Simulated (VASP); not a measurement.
A cell of AgCl (rock salt) near equilibrium:

```
AgCl
1.0
    0.00000     2.71963     2.71963
    2.71963     0.00000     2.71963
    2.71963     2.71963     0.00000
Ag Cl
1 1
Direct
  0.00000   0.00000   0.00000
  0.50000   0.50000   0.50000
```

These are PBEsol GGA, VASP's PBE PAW potentials (set 64) (plane waves; VASP 6.6.1) values and carry that method's errors.

```tsv
run	ΔE (meV/atom)	σxx	σyy	σzz	largest shear component, with its sign (GPa)	gap (eV)
as it is	0.0	0.18	0.18	0.18	0.00	0.72
after one change	23.2	-3.87	-3.87	-3.87	0.00	0.74
```
Stress is in GPa, positive when the cell is compressed; gaps are those on the k-mesh, and 0.00 means metallic.

Problem. What was changed between the two runs?
(A) isotropic strain of +4.0 %
(B) uniaxial strain of +2.0 % along y
(C) isotropic strain of +1.0 %
(D) isotropic strain of +3.0 %

Solution. D, isotropic strain of +3.0 %

The compound is AgCl in the rock salt structure.
